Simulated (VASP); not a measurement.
# TeRh (F-43m) in VASP: a series of runs

TeRh is run at these levels: PBE; tasks: single point, relaxation of cell and atoms.

All numbers are computed with VASP 6.6.1; they aren't measurements. Logs are shortened: lines on timing, memory, paths and dates and some standing lists are left out, and cuts for length are marked.

## (1) The cell of the first run

It takes space group F-43m (No. 216, cubic). Conventional cell: a = 5.918 Å, b = 5.918 Å, c = 5.918 Å, α = 90.00°, β = 90.00°, γ = 90.00°. Within 3.4 Å of Te (site symmetry -43m) lie 4 Rh at 2.56 Å. Within 3.4 Å of Rh (site symmetry -43m) lie 4 Te at 2.56 Å.

The cell was generated, and may not be a known phase.

## (2) Single point, PBE

Input file INCAR:

```
PREC = Accurate
ENCUT = 500
EDIFF = 1E-6
ISMEAR = 0
SIGMA = 0.1
LREAL = F
LASPH = T
NELM = 120
ALGO = Normal
ISIF = 2
LWAVE = F
LCHARG = F
GGA = PE
NBANDS = 18
GGA_COMPAT = F
```

Input file KPOINTS:

```
Automatic mesh
0
Gamma
  16 16 16
```

Input file POSCAR:

```
TeRh
1.0
    0.0000000000      2.9587872875      2.9587872875
    2.9587872875      0.0000000000      2.9587872875
    2.9587872875      2.9587872875      0.0000000000
Te Rh
1 1
Direct
    0.0000000000      0.0000000000      0.0000000000
    0.2500000000      0.2500000000      0.2500000000
```

Potentials or basis: VASP PAW PBE potentials, release 64 (Te, Rh_pv).

The run is started by

```console
> cat potpaw_PBE.64/Te/POTCAR potpaw_PBE.64/Rh_pv/POTCAR > POTCAR
> mpirun -np 1 vasp_std > vasp.out
```

OUTCAR:

```text
PREC = Accurate
   ENCUT = 500
   EDIFF = 1E-6
   ISMEAR = 0
   LREAL = F
   LASPH = T
   NELM = 120
   ISIF = 2
   GGA = PE

 ion  position               nearest neighbor table
   1  0.000  0.000  0.000-   2 2.56   2 2.56   2 2.56   2 2.56
   2  0.250  0.250  0.250-   1 2.56   1 2.56   1 2.56   1 2.56

  LATTYP: Found a face centered cubic cell.
 ALAT       =     5.9175745750

  Lattice vectors:

 A1 = (   0.0000000000,   2.9587872875,   2.9587872875)
 A2 = (   2.9587872875,   0.0000000000,   2.9587872875)
 A3 = (   2.9587872875,   2.9587872875,   0.0000000000)

Analysis of symmetry for initial positions (statically):
=====================================================================
 Subroutine PRICEL returns:
 Original cell was already a primitive cell.

 Routine SETGRP: Setting up the symmetry group for a
 face centered cubic supercell.

 Subroutine GETGRP returns: Found 24 space group operations
 (whereof 24 operations were pure point group operations)
 out of a pool of 48 trial point group operations.

The static configuration has the point symmetry T_d .

Analysis of symmetry for dynamics (positions and initial velocities):
=====================================================================
 Subroutine PRICEL returns:
 Original cell was already a primitive cell.

 Routine SETGRP: Setting up the symmetry group for a
 face centered cubic supercell.

 Subroutine GETGRP returns: Found 24 space group operations
 (whereof 24 operations were pure point group operations)
 out of a pool of 48 trial point group operations.

The dynamic configuration has the point symmetry T_d .

 Subroutine INISYM returns: Found 24 space group operations
 (whereof 24 operations are pure point group operations),
 and found     1 'primitive' translations

----------------------------------------------------------------------------------------

                                     Primitive cell

  volume of cell :      51.8049

  direct lattice vectors                    reciprocal lattice vectors
     0.000000000  2.958787287  2.958787287    -0.168988153  0.168988153  0.168988153
     2.958787287  0.000000000  2.958787287     0.168988153 -0.168988153  0.168988153
     2.958787287  2.958787287  0.000000000     0.168988153  0.168988153 -0.168988153

  length of vectors
     4.184357110  4.184357110  4.184357110     0.292696068  0.292696068  0.292696068

  position of ions in fractional coordinates (direct lattice)
     0.000000000  0.000000000  0.000000000
     0.250000000  0.250000000  0.250000000

  ion indices of the primitive-cell ions
   primitive index   ion index
                 1           1
                 2           2

----------------------------------------------------------------------------------------

 KPOINTS: Automatic mesh

Automatic generation of k-mesh.
 Grid dimensions read from file:
 generate k-points for:   16   16   16

 Generating k-lattice:

  Cartesian coordinates                     Fractional coordinates (reciprocal lattice)
    -0.010561760  0.010561760  0.010561760     0.062500000  0.000000000  0.000000000
     0.010561760 -0.010561760  0.010561760     0.000000000  0.062500000  0.000000000
     0.010561760  0.010561760 -0.010561760     0.000000000  0.000000000  0.062500000

  Length of vectors
     0.018293504  0.018293504  0.018293504

  Shift w.r.t. Gamma in fractional coordinates (k-lattice)
     0.000000000  0.000000000  0.000000000

 Subroutine IBZKPT returns following result:
 ===========================================

 Found    145 irreducible k-points:

 Following reciprocal coordinates:
            Coordinates               Weight
  0.000000  0.000000  0.000000      1.000000
  0.062500  0.000000  0.000000      8.000000
  0.125000  0.000000  0.000000      8.000000
  0.187500  0.000000  0.000000      8.000000
  0.250000  0.000000  0.000000      8.000000
  0.312500  0.000000  0.000000      8.000000
[... 16 lines left out ...]
 -0.125000  0.062500  0.000000     24.000000
 -0.062500  0.062500  0.000000     12.000000
 [... further k-points ...]
   k-points           NKPTS =    145   k-points in BZ     NKDIM =    145   number of bands    NBANDS=     18
   number of dos      NEDOS =    301   number of ions     NIONS =      2
   total plane-waves  NPLWV =  32768
   dimension x,y,z NGX =    32 NGY =   32 NGZ =   32
   dimension x,y,z NGXF=    64 NGYF=   64 NGZF=   64
   ions per type =               1   1
   NGX,Y,Z   is equivalent  to a cutoff of  12.71, 12.71, 12.71 a.u.
   NGXF,Y,Z  is equivalent  to a cutoff of  25.43, 25.43, 25.43 a.u.
 SYSTEM =  unknown system
   PREC   = accura    normal or accurate (medium, high low for compatibility)
   ISTART =      0    job   : 0-new  1-cont  2-samecut
   ICHARG =      2    charge: 1-file 2-atom 10-const
   ISPIN  =      1    spin polarized calculation?
   LNONCOLLINEAR =      F non collinear calculations
   LSORBIT =      F    spin-orbit coupling
   LASPH  =      T    aspherical Exc in radial PAW
   ENCUT  =  500.0 eV  36.75 Ry    6.06 a.u.   7.63  7.63  7.63*2*pi/ulx,y,z
   NELM   =    120;   NELMIN=  2; NELMDL= -5     # of ELM steps
   EDIFF  = 0.1E-05   stopping-criterion for ELM
   LREAL  =      F    real-space projection
   EDIFFG = 0.1E-04   stopping-criterion for IOM
   NSW    =      0    number of steps for IOM
   IBRION =     -1    ionic relax: 0-MD 1-quasi-New 2-CG
   NFREE  =      0    steps in history (QN), initial steepest desc. (CG)
   ISIF   =      2    stress and relaxation
   ISYM   =      2    0-nonsym 1-usesym 2-fastsym
   POTIM  = 0.5000    time-step for ionic-motion
   TEBEG  =    0.0;   TEEND  =   0.0 temperature during run
   PSTRESS=    0.0 pullay stress
   NELECT =      21.0000    total number of electrons
   NUPDOWN=      -1.0000    fix difference up-down
   EMIN   =  10.00;   EMAX   =-10.00  energy-range for DOS
   EFERMI =   0.00;   METHOD = LEGACY
   ISMEAR =     0;   SIGMA  =   0.10  broadening in eV -4-tet -1-fermi 0-gaus
   EFERMI_NEDOS =   21; number of points for ismear=-14 and -15
   IALGO  =     38    algorithm
   IMIX   =      4    mixing-type and parameters
     AMIX     =   0.40;   BMIX     =  1.00
     AMIX_MAG =   1.60;   BMIX_MAG =  1.00
  volume/ion in A,a.u.               =      25.90       174.80
  Fermi-wavevector in a.u.,A,eV,Ry     =   1.211595  2.289583 19.972846  1.467963
  Thomas-Fermi vector in A             =   2.347106
   LORBIT       =      0    0 simple, 1 ext, 2 COOP (PROOUT), +10 PAW based schemes
   GGA     = PE    functional components
   LHFCALC =     F    Hartree Fock is set to
   AEXX    =    0.0000 exact exchange contribution
   IVDW    =     0    specifies the selected vdW correction
   LEPSILON=     F    determine dielectric tensor
   LRPA    =     F    only Hartree local field effects (RPA)
 non-spin polarized calculation
 Gauss-broadening in eV      SIGMA  =   0.10
  energy-cutoff  :      500.00
  volume of cell :       51.80
 maximum number of plane-waves:      1363
   NGX = 15   NGY = 15   NGZ = 15

 number of electron      20.9999993 magnetization

 Free energy of the ion-electron system (eV)
  ---------------------------------------------------
  ext. energy  EPLUGINS =         0.00000000
  ---------------------------------------------------
  free energy    TOTEN  =       -10.53840836 eV

  energy without entropy =      -10.52862855  energy(sigma->0) =      -10.53351846

 E-fermi :   6.5409     XC(G=0): -10.0115

 val. band max:        6.5407996420   @ k =   0.3750   0.3125   0.0000
 cond. band min:       6.5441663621   @ k =  -0.3125   0.1875   0.0000
 fundamental gap:      0.0033667201
 Fermi energy:         6.5408937089

 k-point     1 :       0.0000    0.0000    0.0000
  band No.  band energies     occupation
      1     -39.5398      2.00000
      2     -39.5398      2.00000
      3     -39.5398      2.00000
      4      -6.0270      2.00000
      5       2.2567      2.00000
      6       2.2567      2.00000
[... 10 lines left out ...]
     17      16.5605      0.00000
     18      17.8719      0.00000

 k-point     2 :       0.0625    0.0000    0.0000
  band No.  band energies     occupation
      1     -39.5401      2.00000
      2     -39.5398      2.00000
      3     -39.5398      2.00000
      4      -5.9996      2.00000
      5       2.2213      2.00000
      6       2.2698      2.00000
[... 10 lines left out ...]
     17      16.7379      0.00000
     18      17.4770      0.00000

 k-point     3 :       0.1250    0.0000    0.0000
  band No.  band energies     occupation
      1     -39.5409      2.00000
      2     -39.5400      2.00000
      3     -39.5400      2.00000
      4      -5.9199      2.00000
      5       2.1245      2.00000
      6       2.3068      2.00000
[... 10 lines left out ...]
     17      16.8732      0.00000
     18      17.0553      0.00000

 k-point     4 :       0.1875    0.0000    0.0000
  band No.  band energies     occupation
      1     -39.5421      2.00000
      2     -39.5401      2.00000
      3     -39.5401      2.00000
      4      -5.7966      2.00000
      5       1.9900      2.00000
      6       2.3600      2.00000
[... 10 lines left out ...]
     17      16.7328      0.00000
     18      16.8343      0.00000

 k-point     5 :       0.2500    0.0000    0.0000
  band No.  band energies     occupation
      1     -39.5435      2.00000
      2     -39.5404      2.00000
      3     -39.5404      2.00000
      4      -5.6442      2.00000
      5       1.8465      2.00000
      6       2.4189      2.00000
[... 10 lines left out ...]
     17      16.5982      0.00000
     18      16.8835      0.00000

 k-point     6 :       0.3125    0.0000    0.0000
  band No.  band energies     occupation
      1     -39.5449      2.00000
      2     -39.5406      2.00000
      3     -39.5406      2.00000
      4      -5.4831      2.00000
      5       1.7186      2.00000
      6       2.4721      2.00000
[... 10 lines left out ...]
     17      16.6148      0.00000
     18      17.2147      0.00000

 k-point     7 :       0.3750    0.0000    0.0000
  band No.  band energies     occupation
      1     -39.5461      2.00000
      2     -39.5408      2.00000
      3     -39.5408      2.00000
      4      -5.3389      2.00000
      5       1.6229      2.00000
      6       2.5116      2.00000
[... 10 lines left out ...]
     17      16.8903      0.00000
     18      17.7549      0.00000

 k-point     8 :       0.4375    0.0000    0.0000
  band No.  band energies     occupation
      1     -39.5469      2.00000
      2     -39.5409      2.00000
      3     -39.5409      2.00000
      4      -5.2381      2.00000
      5       1.5661      2.00000
      6       2.5348      2.00000
[... 10 lines left out ...]
     17      17.3950      0.00000
     18      18.3533      0.00000
[... 229 lines left out ...]
     17      17.0088      0.00000
     18      17.5636      0.00000

 k-point    20 :      -0.3125    0.0625    0.0000
  band No.  band energies     occupation
      1     -39.5453      2.00000
      2     -39.5409      2.00000
      3     -39.5406      2.00000
      4      -5.4150      2.00000
      5       1.6928      2.00000
      6       2.4768      2.00000
[... 10 lines left out ...]
     17      16.8498      0.00000
     18      16.9502      0.00000

 k-point    21 :      -0.2500    0.0625    0.0000
  band No.  band energies     occupation
      1     -39.5440      2.00000
      2     -39.5407      2.00000
      3     -39.5404      2.00000
      4      -5.5712      2.00000
      5       1.7991      2.00000
      6       2.4374      2.00000
[... 10 lines left out ...]
     17      16.5348      0.00000
     18      16.8934      0.00000

 k-point    22 :      -0.1875    0.0625    0.0000
  band No.  band energies     occupation
      1     -39.5426      2.00000
      2     -39.5405      2.00000
      3     -39.5402      2.00000
      4      -5.7271      2.00000
      5       1.9279      2.00000
      6       2.3868      2.00000
[... 10 lines left out ...]
     17      16.4010      0.00000
     18      16.8928      0.00000

 k-point    23 :      -0.1250    0.0625    0.0000
  band No.  band energies     occupation
      1     -39.5414      2.00000
      2     -39.5402      2.00000
      3     -39.5400      2.00000
      4      -5.8604      2.00000
      5       2.0584      2.00000
      6       2.3307      2.00000
[... 10 lines left out ...]
     17      16.5525      0.00000
     18      16.8252      0.00000

 k-point    24 :      -0.0625    0.0625    0.0000
  band No.  band energies     occupation
      1     -39.5405      2.00000
      2     -39.5400      2.00000
      3     -39.5399      2.00000
      4      -5.9547      2.00000
      5       2.1645      2.00000
      6       2.2889      2.00000
[... 10 lines left out ...]
     17      16.8230      0.00000
     18      16.9326      0.00000

 [... further k-points ...]

------------------------ aborting loop because EDIFF is reached ----------------------------------------

  FORCE on cell =-STRESS in cart. coord.  units (eV):
  Direction    XX          YY          ZZ          XY          YZ          ZX
  --------------------------------------------------------------------------------------
  -------------------------------------------------------------------------------------
  Total       -0.0352671     -0.0352671     -0.0352671      0.0000000      0.0000000      0.0000000
  in kB       -1.0907106     -1.0907106     -1.0907106      0.0000000      0.0000000      0.0000000
  external PRESSURE =      -1.0907106 kB  Pullay stress =       0.0000000 kB

 VOLUME and BASIS-vectors are now :
 -----------------------------------------------------------------------------
  energy-cutoff  :      500.00
  volume of cell :       51.80
      direct lattice vectors                 reciprocal lattice vectors
     0.000000000  2.958787287  2.958787287    -0.168988153  0.168988153  0.168988153
     2.958787287  0.000000000  2.958787287     0.168988153 -0.168988153  0.168988153
     2.958787287  2.958787287  0.000000000     0.168988153  0.168988153 -0.168988153

 POSITION                                       TOTAL-FORCE (eV/Angst)
 -----------------------------------------------------------------------------------
      0.00000      0.00000      0.00000         0.000000     -0.000000     -0.000000
      1.47939      1.47939      1.47939        -0.000000      0.000000      0.000000
 -----------------------------------------------------------------------------------
    total drift:                               -0.000000     -0.000000     -0.000000

  FREE ENERGIE OF THE ION-ELECTRON SYSTEM (eV)
  ---------------------------------------------------
  free  energy   TOTEN  =       -10.5384083593 eV

  energy  without entropy=      -10.5286285548  energy(sigma->0) =      -10.53351846
```

It took 65 s on 1 thread of Intel Xeon 8481C, shared host; peak memory 0.27 GiB.

Results:

```
Free energy            : -10.5384 eV
Pressure               : -0.1 GPa
Band gap on the k mesh : zero (an odd number of electrons rules out a gap without spin polarisation)
```

Levels at points of the mesh, in eV from the Fermi level:
| k point | band 7 | band 8 | band 9 | band 10 | band 11 | band 12 | band 13 | band 14 |
| --- | --- | --- | --- | --- | --- | --- | --- | --- |
| (0.00, 0.00, 0.00) | -4.28 | -2.01 | -2.01 | 2.96 | 2.96 | 2.96 | 2.98 | 6.26 |
| (0.50, 0.00, 0.00) | -4.00 | -1.92 | -1.92 | -1.68 | 1.25 | 1.25 | 4.04 | 7.15 |
| (0.50, 0.50, 0.00) | -3.37 | -2.10 | -1.76 | -1.39 | -0.78 | -0.78 | 4.38 | 5.07 |

Caveat: spin-orbit coupling is left out, which moves the levels of the heavy elements; an odd number of electrons without spin polarisation forces a metal; a magnetic or distorted state may lie lower.

(Part 1 of 2 ends here.)

The gap in the log of VASP goes by the Fermi energy; the results here count the filled bands.